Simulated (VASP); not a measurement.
# A VASP study of Cd (Cadmium) (PBEsol): structure first, properties next, part 3 of 4

Wanted: the relaxed cell of Cd (Cadmium) and its properties. The start is a cell from a database of measured crystal structures.

VASP 6.6.1; PBEsol; plane waves and PAW (Cd).

Still holding for the runs below: The k-mesh is coarse for a metal.

So far. Step 3 (Second relaxation): It ends with forces that vanish by symmetry and a pressure of -0.02 GPa. Step 4 (Density, ELF and potential (PBEsol)): In this run the pressure is 0.79 GPa, with stress components up to 5.24 GPa and forces up to 0.000 eV/Å, so either the cell is not fully relaxed at these settings or the loop stopped before the stress settled. The relaxed cell has a = 3.048, c = 5.066 Å (conventional setting).

## (5) Bands along the symmetry lines (PBEsol)

Levels along the symmetry lines show where the bands peak and cross; KPOINTS_OPT computes them in the converged potential.

Contents of INCAR:

```
SYSTEM = Cd
PREC = Accurate
ENCUT = 400
EDIFF = 1E-06
NELM = 100
ISMEAR = 1
SIGMA = 0.2
LREAL = .FALSE.
ALGO = Normal
GGA = PS
NBANDS = 24
LORBIT = 11
LWAVE = .FALSE.
LCHARG = .FALSE.
KPAR = 2
```

Contents of POSCAR:

```
Cd
1.0
    3.0481019652      0.0000000000      0.0000000000
   -1.5240509827      2.6397337353      0.0000000000
    0.0000000000      0.0000000000      5.0662830111
Cd
2
Direct
    0.3333333333      0.6666666667      0.2500000000
    0.6666666667      0.3333333333      0.7500000000
```

Contents of KPOINTS:

```
Automatic mesh
0
Gamma
7 7 4
0 0 0
```

Contents of KPOINTS_OPT:

```
Line mode
16
Line-mode
Reciprocal
  0.00000000   0.00000000   0.00000000 GAMMA
  0.50000000   0.00000000   0.00000000 M

  0.50000000   0.00000000   0.00000000 M
  0.33333333   0.33333333   0.00000000 K

  0.33333333   0.33333333   0.00000000 K
  0.00000000   0.00000000   0.00000000 GAMMA

  0.00000000   0.00000000   0.00000000 GAMMA
  0.00000000   0.00000000   0.50000000 A

  0.00000000   0.00000000   0.50000000 A
  0.50000000   0.00000000   0.50000000 L

  0.50000000   0.00000000   0.50000000 L
  0.33333333   0.33333333   0.50000000 H

  0.33333333   0.33333333   0.50000000 H
  0.00000000   0.00000000   0.50000000 A

  0.50000000   0.00000000   0.50000000 L
  0.50000000   0.00000000   0.00000000 M

  0.33333333   0.33333333   0.00000000 K
  0.33333333   0.33333333   0.50000000 H
```

PAW data sets: Cd (PBE family, release 64).

On the command line:

```sh
mpirun -np 2 vasp_std
```

Output:

```text
[... set-up lines as in an earlier step ...]
 entering main loop
       N       E                     dE             d eps       ncg     rms          rms(c)
DAV:   1     0.165722813948E+03    0.16572E+03   -0.10887E+04  1160   0.830E+02
DAV:   2     0.162233207603E+01   -0.16410E+03   -0.15603E+03  1376   0.262E+02
DAV:   3    -0.259967093555E+01   -0.42220E+01   -0.42160E+01  1344   0.471E+01
DAV:   4    -0.260668552041E+01   -0.70146E-02   -0.70145E-02  1328   0.192E+00
DAV:   5    -0.260670699805E+01   -0.21478E-04   -0.21478E-04  1368   0.100E-01    0.516E+00
DAV:   6    -0.243568804506E+01    0.17102E+00   -0.27843E-01  1376   0.611E+00    0.405E+00
DAV:   7    -0.242166771739E+01    0.14020E-01   -0.24357E-02  1336   0.139E+00    0.202E+00
DAV:   8    -0.241967981684E+01    0.19879E-02   -0.35666E-03  1224   0.607E-01    0.962E-02
DAV:   9    -0.241969589510E+01   -0.16078E-04   -0.63109E-06  1376   0.205E-02    0.420E-02
DAV:  10    -0.241971094685E+01   -0.15052E-04   -0.11108E-05  1240   0.292E-02    0.338E-03
DAV:  11    -0.241971137669E+01   -0.42984E-06   -0.14253E-07   680   0.362E-03
   1 F= -.24197114E+01 E0= -.24182685E+01  d E =-.432852E-02
 Start KPOINTS_OPT (optional k-point list driver)
k-point batch [1-24\144]
       N       E                     dE             ncg
DAV:   1     0.124564726158E+04   -0.12737E+05     1160
DAV:   2    -0.274108657039E+04   -0.39867E+04     1360
DAV:   3    -0.284832920639E+04   -0.10724E+03     1320
DAV:   4    -0.284850663663E+04   -0.17743E+00     1368
DAV:   5    -0.284850719359E+04   -0.55696E-03     1304
DAV:   6    -0.284850719616E+04   -0.25736E-05     1136
DAV:   7    -0.284850719631E+04   -0.15067E-06      968
[...]
k-point batch [121-144\144]
       N       E                     dE             ncg
DAV:   1     0.133306115168E+04   -0.20704E+05     1160
DAV:   2    -0.248752941873E+04   -0.38206E+04     1360
DAV:   3    -0.259630187983E+04   -0.10877E+03     1312
DAV:   4    -0.259648536428E+04   -0.18348E+00     1376
DAV:   5    -0.259648596275E+04   -0.59847E-03     1312
DAV:   6    -0.259648596556E+04   -0.28104E-05     1056
DAV:   7    -0.259648596571E+04   -0.15059E-06      968
```

Wall time 18 s (2 MPI ranks of AMD EPYC 7R43, shared host); peak memory 0.24 GiB.

From OUTCAR (step 5):

```text
   k-points           NKPTS =     24   k-points in BZ     NKDIM =     24   number of bands    NBANDS=     24

   NELECT =      24.0000    total number of electrons

 E-fermi :   3.3423

 k-point     1 :       0.0000    0.0000    0.0000
  band No.  band energies     occupation
    ...
      9      -5.7168      2.00000
     10      -5.2069      2.00000
     11      -5.2069      2.00000
     12       0.4395      2.00000
     13       1.7188      2.00000
     14      16.5546      0.00000
     15      16.5546      0.00000
     16      16.7528      0.00000
     17      17.6787      0.00000
     18      18.3776      0.00000
    ...

  Total       -0.3644838     -0.3644838      1.3331367      0.0000000     -0.0000000      0.0000000
  in kB      -14.3254996    -14.3254996     52.3969737      0.0000000     -0.0000000      0.0000000
  external PRESSURE =       7.9153248 kB  Pullay stress =       0.0000000 kB

 POSITION                                       TOTAL-FORCE (eV/Angst)
 -----------------------------------------------------------------------------------
     -0.00000      1.75982      1.26657         0.000000     -0.000000      0.000000
      1.52405      0.87991      3.79971        -0.000000      0.000000      0.000000
 -----------------------------------------------------------------------------------
    total drift:                               -0.000000      0.000000     -0.000000

  FREE ENERGIE OF THE ION-ELECTRON SYSTEM (eV)
  ---------------------------------------------------
  free  energy   TOTEN  =        -2.4197113767 eV

  energy  without entropy=       -2.4153828526  energy(sigma->0) =       -2.41826854

[... 10 parts as in an earlier step ...]

[... 6 further parts left out ...]
```

Spin-orbit coupling is off here; it would split degenerate levels.

Numbers from this step:

```yaml
bands: 24
pressure: 0.7915 GPa
```

The electronic bands at the labelled points (eV, zero at the Fermi level; # counts the bands kept):

| point | #5 | #6 | #7 | #8 | #9 | #10 | #11 | #12 |
| --- | --- | --- | --- | --- | --- | --- | --- | --- |
| Γ | -9.06 | -8.55 | -8.55 | -2.90 | -1.62 | 13.21 | 13.21 | 13.41 |
| 0.53 of the way | -8.83 | -8.50 | -7.56 | -0.54 | -0.48 | 4.27 | 8.82 | 10.35 |
| M | -8.47 | -8.40 | -3.05 | -2.62 | 2.71 | 3.07 | 3.99 | 5.63 |
| 0.53 of the way | -8.55 | -8.50 | -2.28 | -2.14 | 3.21 | 3.40 | 3.79 | 4.53 |
| K | -8.63 | -8.60 | -0.90 | -0.90 | -0.40 | 4.85 | 5.45 | 5.45 |
| 0.47 of the way | -8.68 | -8.53 | -6.83 | -0.09 | 0.21 | 4.43 | 5.00 | 10.74 |
| Γ | -9.06 | -8.55 | -8.55 | -2.90 | -1.62 | 13.21 | 13.21 | 13.41 |
| 0.47 of the way | -8.94 | -8.58 | -8.58 | -5.23 | 1.35 | 11.15 | 13.45 | 13.52 |
| A | -8.72 | -8.72 | -7.66 | -7.66 | 6.03 | 6.03 | 13.77 | 13.77 |
| 0.47 of the way | -8.73 | -8.73 | -6.16 | -6.16 | 6.69 | 6.69 | 7.51 | 7.51 |
| L | -8.43 | -8.43 | -2.03 | -2.03 | -0.28 | -0.28 | 9.18 | 9.18 |
| 0.47 of the way | -8.49 | -8.49 | -1.36 | -1.36 | 0.01 | 0.01 | 5.65 | 5.65 |
| H | -8.52 | -8.52 | 0.35 | 0.35 | 1.05 | 1.05 | 1.50 | 1.50 |
| 0.47 of the way | -8.54 | -8.54 | -5.11 | -5.11 | 6.07 | 6.07 | 6.53 | 6.53 |
| A | -8.72 | -8.72 | -7.66 | -7.66 | 6.03 | 6.03 | 13.77 | 13.77 |
| jump to L | -8.43 | -8.43 | -2.03 | -2.03 | -0.28 | -0.28 | 9.18 | 9.18 |
| 0.53 of the way | -8.45 | -8.41 | -2.72 | -2.43 | 1.00 | 1.28 | 6.75 | 7.49 |
| M | -8.47 | -8.40 | -3.05 | -2.62 | 2.71 | 3.07 | 3.99 | 5.63 |
| jump to K | -8.63 | -8.60 | -0.90 | -0.90 | -0.40 | 4.85 | 5.45 | 5.45 |
| 0.47 of the way | -8.58 | -8.58 | -0.58 | -0.58 | 0.06 | 2.91 | 2.91 | 3.53 |
| H | -8.52 | -8.52 | 0.35 | 0.35 | 1.05 | 1.05 | 1.50 | 1.50 |

The electronic bands as a text plot (rows in eV, shown from -8.0 to 5.6 only):

```
    5.3 |   *     *  *    *                  *
    4.7 |          ***            *    *          *          *
    4.2 |    *  *** * *  *                        *         *
    3.6 |         **     *              *                     *
    3.0 |       ****  ***        *               *          * *
    2.5 |       **     **                     * **          *  *
    1.9 |     **        *                *      *          *   **
    1.3 |      *       *                       *           *    *
    0.8 |     *     * ****      *             **          *    *
    0.2 |     *       *  *                *  * *         *    * *
   -0.4 |    * *     *    *                ** *          *   * *
   -0.9 |   *        *     *   *             *  *            **
   -1.5 |***        *      ****             *
   -2.1 |  *    *  *        *              *     *       *
   -2.6 |**      **   *      **           *               ***
   -3.2 |        *                                          *
   -3.8 |       *      *       *         *        *
   -4.3 |
   -4.9 |                       *       *          *
   -5.5 |      *        *              *            *
   -6.0 |                *       *    *
   -6.6 |     *                      *               *
   -7.2 |                         * *                 *
   -7.7 |    *            *        *                   **
         Γ      M    K        Γ   A       L    H       A|L M|K  H
```

At these settings, which differ from those of the relaxation, the cell is under a pressure of 0.8 GPa.

## (6) Total and projected DOS (PBEsol)

Here the states are counted by energy and projected on the atoms. The mesh is finer than in the run before.

Changes to INCAR since step 5:

```diff
@@ -5,3 +5,3 @@
 NELM = 100
-ISMEAR = 1
+ISMEAR = -5
 SIGMA = 0.2
@@ -15 +15,2 @@
 KPAR = 2
+NEDOS = 2001
```

POSCAR is that of step 5.

Contents of KPOINTS:

```
Automatic mesh
0
Gamma
11 11 6
0 0 0
```

On the command line:

```sh
mpirun -np 2 vasp_std
```

Output:

```text
[... set-up lines as in an earlier step ...]
 entering main loop
       N       E                     dE             d eps       ncg     rms          rms(c)
DAV:   1     0.164307760663E+03    0.16431E+03   -0.10769E+04  3104   0.827E+02
DAV:   2     0.160923340749E+01   -0.16270E+03   -0.15551E+03  3624   0.261E+02
DAV:   3    -0.256448225867E+01   -0.41737E+01   -0.41690E+01  3600   0.468E+01
DAV:   4    -0.257131728492E+01   -0.68350E-02   -0.68415E-02  3504   0.190E+00
DAV:   5    -0.257133795085E+01   -0.20666E-04   -0.20694E-04  3696   0.997E-02    0.504E+00
DAV:   6    -0.239475320367E+01    0.17658E+00   -0.29402E-01  3664   0.627E+00    0.400E+00
DAV:   7    -0.238128725886E+01    0.13466E-01   -0.23995E-02  3616   0.137E+00    0.206E+00
DAV:   8    -0.237916355694E+01    0.21237E-02   -0.34976E-03  3224   0.593E-01    0.952E-02
DAV:   9    -0.237918176352E+01   -0.18207E-04   -0.86916E-06  3760   0.228E-02    0.434E-02
DAV:  10    -0.237919704821E+01   -0.15285E-04   -0.11466E-05  3256   0.298E-02    0.404E-03
DAV:  11    -0.237919656585E+01    0.48237E-06   -0.13318E-07  1800   0.338E-03
   1 F= -.23791966E+01 E0= -.23791966E+01  d E =0.000000E+00
 -----------------------------------------------------------------------------
|                                                                             |
|           W    W    AA    RRRRR   N    N  II  N    N   GGGG   !!!           |
|           W    W   A  A   R    R  NN   N  II  NN   N  G    G  !!!           |
|           W    W  A    A  R    R  N N  N  II  N N  N  G       !!!           |
|           W WW W  AAAAAA  RRRRR   N  N N  II  N  N N  G  GGG   !            |
|           WW  WW  A    A  R   R   N   NN  II  N   NN  G    G                |
|           W    W  A    A  R    R  N    N  II  N    N   GGGG   !!!           |
|                                                                             |
|     Tetrahedron method does not include variations of the Fermi             |
|     occupations, so forces and stress will be inaccurate. We suggest        |
|     using a different smearing scheme ISMEAR = 1 or 2 for metals in         |
|     relaxations.                                                            |
|                                                                             |
 -----------------------------------------------------------------------------
```

Wall time 12 s (2 MPI ranks); peak memory 0.26 GiB.

OUTCAR, selected parts (step 6):

```text
   k-points           NKPTS =     64   k-points in BZ     NKDIM =     64   number of bands    NBANDS=     24

   NELECT =      24.0000    total number of electrons

 E-fermi :   3.3077

 k-point     1 :       0.0000    0.0000    0.0000
  band No.  band energies     occupation
    ...
      9      -5.7399      2.00000
     10      -5.2306      2.00000
     11      -5.2306      2.00000
     12       0.4299      2.00000
     13       1.7132      2.25168
     14      16.5492      0.00000
     15      16.5492      0.00000
     16      16.7583      0.00000
     17      17.6783      0.00000
     18      18.3832      0.00000
    ...

  Total       -0.1228972     -0.1228972      0.2209475      0.0000000      0.0000000      0.0000000
  in kB       -4.8302941     -4.8302941      8.6840176      0.0000000      0.0000000      0.0000000
  external PRESSURE =      -0.3255235 kB  Pullay stress =       0.0000000 kB

  FREE ENERGIE OF THE ION-ELECTRON SYSTEM (eV)
  ---------------------------------------------------
  free  energy   TOTEN  =        -2.3791965658 eV

  energy  without entropy=       -2.3791965658  energy(sigma->0) =       -2.37919657

[... 8 parts as in an earlier step ...]

[... 9 further parts left out ...]
```

With tetrahedra the forces and stress of a metal are not exact derivatives of the energy.

This step gave:

```
irreducible k-points   : 64
free energy (TOTEN)    : -2.379 eV
Fermi energy           : 3.308 eV
pressure               : -0.03255 GPa
DOS at the Fermi level : 0.3684 states/eV/cell
```

The density of states has structure finer than the step of the table below, so its rows give means over 1 eV, whole bins alone (the curve runs from -12.0 to 7.95 eV). Peaks (eV: height): total -9.5: 12.8, -9.2: 14.5, -9.1: 15.3, -8.6: 17.1; Cd s -9.2: 0.147, -8.6: 0.117, -3.0: 0.126, 1.4: 0.270; Cd p -9.1: 0.0665, -1.8: 0.155, 3.5: 0.233; Cd d -9.5: 11.5, -9.2: 13.2, -9.1: 14.1, -8.6: 16.4.

States under -12.0 eV and over 8.0 eV are left out. Density of states against energy, zero at the Fermi level; means over each step; values in states/eV/cell:

| energy (eV) | total | Cd s | Cd p | Cd d |
| --- | --- | --- | --- | --- |
| -11 | 0 | 0 | 0 | 0 |
| -10 | 6.08 | 0.0555 | 0.0189 | 5.41 |
| -9 | 12.5 | 0.0967 | 0.0399 | 11.7 |
| -8 | 1.75 | 0.0670 | 0.0101 | 1.54 |
| -7 | 0.307 | 0.0927 | 0.0213 | 0.0430 |
| -6 | 0.373 | 0.106 | 0.0359 | 0.0440 |
| -5 | 0.435 | 0.115 | 0.0530 | 0.0464 |
| -4 | 0.510 | 0.118 | 0.0785 | 0.0489 |
| -3 | 0.595 | 0.116 | 0.111 | 0.0512 |
| -2 | 0.625 | 0.110 | 0.131 | 0.0524 |
| -1 | 0.631 | 0.111 | 0.134 | 0.0577 |
| 0 | 0.427 | 0.103 | 0.0740 | 0.0432 |
| 1 | 0.827 | 0.223 | 0.133 | 0.0815 |
| 2 | 0.855 | 0.190 | 0.170 | 0.0770 |
| 3 | 0.887 | 0.135 | 0.217 | 0.0799 |
| 4 | 0.839 | 0.101 | 0.222 | 0.0805 |
| 5 | 0.754 | 0.0993 | 0.198 | 0.0724 |
| 6 | 0.961 | 0.105 | 0.261 | 0.0981 |
| 7 | 1.05 | 0.0843 | 0.296 | 0.113 |

The finer mesh and the other smearing move the Fermi level by -0.03 eV from the 7×7×4 run, a small shift, which tests the Fermi level alone. Of the states within 0.3 eV of the Fermi level, the largest shares in the PAW spheres are Cd s 24 %, Cd p 17 % and Cd d 10 %. The rest lies in smaller channels or between the spheres.

(Part 3 of 4 ends here.)

[Lines on the potential files, build, host, timing and source positions are cut from VASP's logs without a mark.]

[Logs are printed without paths, hosts, clocks, repeated set-up lines and the standing remarks that a program may print on its own settings, such as how far it seeks lower states.]

[Hosts, paths, dates, database ids (printed as entryN), source tags and the programs' standing remarks are cut or masked in the printed files.]

[A measured line is paired with the nearest computed mode of its activity, which favours agreement.]

[In band tables of VASP the shares of atoms and orbitals are scaled to a sum of 1 inside the atoms' spheres.]
